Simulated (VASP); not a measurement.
Data:

```xyz
9
Lattice="4.2887 0.0000 0.0000 -2.1444 3.7141 0.0000 0.0000 0.0000 21.8468" Properties=species:S:1:pos:R:3 pbc="T T T"
Cd     2.1090     1.2011     7.2459
Cd     0.0457     2.5081    14.5934
Cd    -0.0476    -0.0165    -0.0475
I      0.1074     2.5589     1.6765
I      2.1518     1.2414    20.1678
I     -0.0477     2.3625     9.0494
I      2.1908     1.2013    12.8619
I      0.0148    -0.0066     5.6678
I     -0.0910     0.0922    16.1721
```

All values below come from PBE0 hybrid, VASP's PBE PAW potentials (set 64) (plane waves; VASP). Numerical set-up: 300 eV cut-off, 3×3×1 Γ-centred mesh, Gaussian smearing of 0.010 eV, potentials Cd I.

At this cut-off the stress carries a Pulay error, which pulls relaxed volumes low. Unless said otherwise, spin-orbit coupling is left out, though it shifts the bands of the heavy elements here.

Task: Estimate the energy per atom (σ→0), pressure, band gap (on the k-mesh) with the smallest direct gap where there is one.

Result: 
```yaml
band gap (on the k-mesh): 4.07 eV
smallest direct gap (on the k-mesh): 4.07 eV
energy per atom (σ→0): -2.550 eV/atom
pressure: 10.5 kbar
```

Only differences to runs with the same potentials and settings are physical.

The structure comes from a computed database's CdI2 entry; how it stands against other phases isn't given here. The cell was not relaxed at this level. The k-mesh is coarse (spacing up to 0.56 per Å, 2π included), so the numbers may not be converged in it.
